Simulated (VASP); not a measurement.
All values below come from PBEsol GGA, VASP's PBE PAW potentials (set 64) (plane waves; VASP).

Gaps are without spin-orbit coupling.

**Question.** Order these relaxed crystals by band gap, smallest first: Ag2S, P2_1/m (11); Cr2O3, R-3c (167); LiH, Fm-3m (225); BaTiO3, R3m (160).

**Answer.** Ag2S, P2_1/m (11) (0.99 eV), Cr2O3, R-3c (167) (1.39 eV), BaTiO3, R3m (160) (2.30 eV), LiH, Fm-3m (225) (2.73 eV)
